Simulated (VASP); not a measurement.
# In4Te3 (Pm-3m) in VASP: single point with PBE

Aim: the single point of In4Te3 with PBE.

Everything below comes from runs of VASP 6.6.1. Logs are shortened: lines on timing, memory, paths and dates and some standing lists are left out, and cuts for length are marked.

**1. The cell of the first run**

It takes space group Pm-3m (No. 221, cubic). Conventional cell: a = 6.289 Å, b = 6.289 Å, c = 6.289 Å, α = 90.00°, β = 90.00°, γ = 90.00°. Within 4.1 Å of In (site symmetry m-3m) lie 6 Te at 3.14 Å. In (site symmetry 4/mmm) has 4 Te at 3.14 Å within 4.1 Å. Within 4.1 Å of Te (site symmetry 4/mmm) lie 6 In at 3.14 Å.

The cell was generated, and may not be a known phase.

**2. Single point, PBE**

INCAR

```
  PREC = Accurate
  ENCUT = 500
  EDIFF = 1E-6
  ISMEAR = 0
  SIGMA = 0.2
  LREAL = F
  LASPH = T
  NELM = 120
  ALGO = Normal
  ISIF = 2
  LWAVE = F
  LCHARG = F
  GGA = PE
  NBANDS = 44
  GGA_COMPAT = F
```

KPOINTS

```
regular mesh
0
Gamma
  3 3 3
```

POSCAR

```
In4Te3
1.0
    6.2888028396      0.0000000000      0.0000000000
    0.0000000000      6.2888028396      0.0000000000
    0.0000000000      0.0000000000      6.2888028396
In Te
4 3
Direct
    0.5000000000      0.5000000000      0.5000000000
    0.5000000000      0.0000000000      0.0000000000
    0.0000000000      0.5000000000      0.0000000000
    0.0000000000      0.0000000000      0.5000000000
    0.5000000000      0.5000000000      0.0000000000
    0.0000000000      0.5000000000      0.5000000000
    0.5000000000      0.0000000000      0.5000000000
```

Potentials or basis: VASP PAW PBE potentials, release 64 (In_d, Te).

Run with:

```
cat potpaw_PBE.64/In_d/POTCAR potpaw_PBE.64/Te/POTCAR > POTCAR
mpirun -np 1 vasp_std > vasp.out
```

OUTCAR:

```text
PREC = Accurate
   ENCUT = 500
   EDIFF = 1E-6
   ISMEAR = 0
   LREAL = F
   LASPH = T
   NELM = 120
   ISIF = 2
   GGA = PE

 ion  position               nearest neighbor table
   1  0.500  0.500  0.500-   5 3.14   6 3.14   7 3.14   5 3.14   7 3.14   6 3.14
   2  0.500  0.000  0.000-   5 3.14   7 3.14   7 3.14   5 3.14
   3  0.000  0.500  0.000-   5 3.14   6 3.14   6 3.14   5 3.14
   4  0.000  0.000  0.500-   6 3.14   7 3.14   6 3.14   7 3.14
   5  0.500  0.500  0.000-   1 3.14   2 3.14   3 3.14   1 3.14   2 3.14   3 3.14
   6  0.000  0.500  0.500-   1 3.14   3 3.14   4 3.14   3 3.14   4 3.14   1 3.14
   7  0.500  0.000  0.500-   1 3.14   2 3.14   4 3.14   2 3.14   1 3.14   4 3.14

  LATTYP: Found a simple cubic cell.
 ALAT       =     6.2888028396

  Lattice vectors:

 A1 = (   6.2888028396,   0.0000000000,   0.0000000000)
 A2 = (   0.0000000000,   6.2888028396,   0.0000000000)
 A3 = (   0.0000000000,   0.0000000000,   6.2888028396)

Analysis of symmetry for initial positions (statically):
=====================================================================
 Subroutine PRICEL returns:
 Original cell was already a primitive cell.

 Routine SETGRP: Setting up the symmetry group for a
 simple cubic supercell.

 Subroutine GETGRP returns: Found 48 space group operations
 (whereof 48 operations were pure point group operations)
 out of a pool of 48 trial point group operations.

The static configuration has the point symmetry O_h .

Analysis of symmetry for dynamics (positions and initial velocities):
=====================================================================
 Subroutine PRICEL returns:
 Original cell was already a primitive cell.

 Routine SETGRP: Setting up the symmetry group for a
 simple cubic supercell.

 Subroutine GETGRP returns: Found 48 space group operations
 (whereof 48 operations were pure point group operations)
 out of a pool of 48 trial point group operations.

The dynamic configuration has the point symmetry O_h .

 Subroutine INISYM returns: Found 48 space group operations
 (whereof 48 operations are pure point group operations),
 and found     1 'primitive' translations

----------------------------------------------------------------------------------------

                                     Primitive cell

  volume of cell :     248.7161

[... 80 lines left out ...]
   NSW    =      0    number of steps for IOM
   IBRION =     -1    ionic relax: 0-MD 1-quasi-New 2-CG
   NFREE  =      0    steps in history (QN), initial steepest desc. (CG)
   ISIF   =      2    stress and relaxation
   ISYM   =      2    0-nonsym 1-usesym 2-fastsym
   POTIM  = 0.5000    time-step for ionic-motion
   TEBEG  =    0.0;   TEEND  =   0.0 temperature during run
   PSTRESS=    0.0 pullay stress
   NELECT =      70.0000    total number of electrons
   NUPDOWN=      -1.0000    fix difference up-down
   EMIN   =  10.00;   EMAX   =-10.00  energy-range for DOS
   EFERMI =   0.00;   METHOD = LEGACY
   ISMEAR =     0;   SIGMA  =   0.20  broadening in eV -4-tet -1-fermi 0-gaus
   EFERMI_NEDOS =   21; number of points for ismear=-14 and -15
   IALGO  =     38    algorithm
   IMIX   =      4    mixing-type and parameters
     AMIX     =   0.40;   BMIX     =  1.00
     AMIX_MAG =   1.60;   BMIX_MAG =  1.00
  volume/ion in A,a.u.               =      35.53       239.77
  Fermi-wavevector in a.u.,A,eV,Ry     =   1.072851  2.027395 15.660441  1.151010
  Thomas-Fermi vector in A             =   2.208634
   LORBIT       =      0    0 simple, 1 ext, 2 COOP (PROOUT), +10 PAW based schemes
   GGA     = PE    functional components
   LHFCALC =     F    Hartree Fock is set to
   AEXX    =    0.0000 exact exchange contribution
   IVDW    =     0    specifies the selected vdW correction
   LEPSILON=     F    determine dielectric tensor
   LRPA    =     F    only Hartree local field effects (RPA)
 non-spin polarized calculation
 Gauss-broadening in eV      SIGMA  =   0.20
  energy-cutoff  :      500.00
  volume of cell :      248.72
 maximum number of plane-waves:      6355
 NGX is ok and might be reduce to    48
   NGX = 23   NGY = 23   NGZ = 23

 number of electron      70.0000035 magnetization

 Free energy of the ion-electron system (eV)
  ---------------------------------------------------
  ext. energy  EPLUGINS =         0.00000000
  ---------------------------------------------------
  free energy    TOTEN  =       -20.16905942 eV

  energy without entropy =      -20.04745241  energy(sigma->0) =      -20.10825592

 E-fermi :   4.8665     XC(G=0):  -8.6909

 val. band max:        4.8606095601   @ k =   0.3333   0.3333   0.3333
 cond. band min:       4.9919924040   @ k =   0.3333   0.0000   0.0000
 fundamental gap:      0.1313828439
 Fermi energy:         4.8664748779

 k-point     1 :       0.0000    0.0000    0.0000
  band No.  band energies     occupation
      1      -9.8331      2.00000
      2      -9.8331      2.00000
      3      -9.7433      2.00000
      4      -9.7433      2.00000
      5      -9.7433      2.00000
      6      -9.5156      2.00000
[... 177 lines left out ...]
     43       8.1101      0.00000
     44       8.1104      0.00000

------------------------ aborting loop because EDIFF is reached ----------------------------------------

  FORCE on cell =-STRESS in cart. coord.  units (eV):
  Direction    XX          YY          ZZ          XY          YZ          ZX
  --------------------------------------------------------------------------------------
  -------------------------------------------------------------------------------------
  Total        0.5795037      0.5795037      0.5795037     -0.0000000      0.0000000     -0.0000000
  in kB        3.7330418      3.7330418      3.7330418     -0.0000000      0.0000000     -0.0000000
  external PRESSURE =       3.7330418 kB  Pullay stress =       0.0000000 kB

 VOLUME and BASIS-vectors are now :
 -----------------------------------------------------------------------------
  energy-cutoff  :      500.00
  volume of cell :      248.72
      direct lattice vectors                 reciprocal lattice vectors
     6.288802840  0.000000000  0.000000000     0.159012776  0.000000000  0.000000000
     0.000000000  6.288802840  0.000000000     0.000000000  0.159012776  0.000000000
     0.000000000  0.000000000  6.288802840     0.000000000  0.000000000  0.159012776

 POSITION                                       TOTAL-FORCE (eV/Angst)
 -----------------------------------------------------------------------------------
      3.14440      3.14440      3.14440         0.000000      0.000000      0.000000
      3.14440      0.00000      0.00000         0.000000      0.000000      0.000000
      0.00000      3.14440      0.00000         0.000000      0.000000      0.000000
      0.00000      0.00000      3.14440         0.000000      0.000000      0.000000
      3.14440      3.14440      0.00000         0.000000      0.000000      0.000000
      0.00000      3.14440      3.14440         0.000000      0.000000      0.000000
      3.14440      0.00000      3.14440         0.000000      0.000000      0.000000
 -----------------------------------------------------------------------------------
    total drift:                                0.000000      0.000000      0.000000

  FREE ENERGIE OF THE ION-ELECTRON SYSTEM (eV)
  ---------------------------------------------------
  free  energy   TOTEN  =       -20.1690594215 eV

  energy  without entropy=      -20.0474524089  energy(sigma->0) =      -20.10825592
```

Wall time 38 s (1 thread of Intel Xeon 8481C, shared host); peak memory 0.32 GiB.

Results:

```yaml
Free_energy: -20.1691 eV
Pressure: 0.4 GPa
Band_gap_on_the_k_mesh: zero (bands 35 and 36 overlap by 1.96 eV)
```

Levels at points of the mesh, in eV from the Fermi level:
| k point | band 31 | band 32 | band 33 | band 34 | band 35 | band 36 | band 37 | band 38 | band 39 | band 40 |
| --- | --- | --- | --- | --- | --- | --- | --- | --- | --- | --- |
| (0.00, 0.00, 0.00) | -2.77 | -2.77 | -2.77 | -1.96 | -1.96 | -1.96 | 2.48 | 2.48 | 2.48 | 3.53 |

Caveat: spin-orbit coupling is left out, which moves the levels of the heavy elements.

The gap in the log of VASP goes by the Fermi energy; the results here count the filled bands.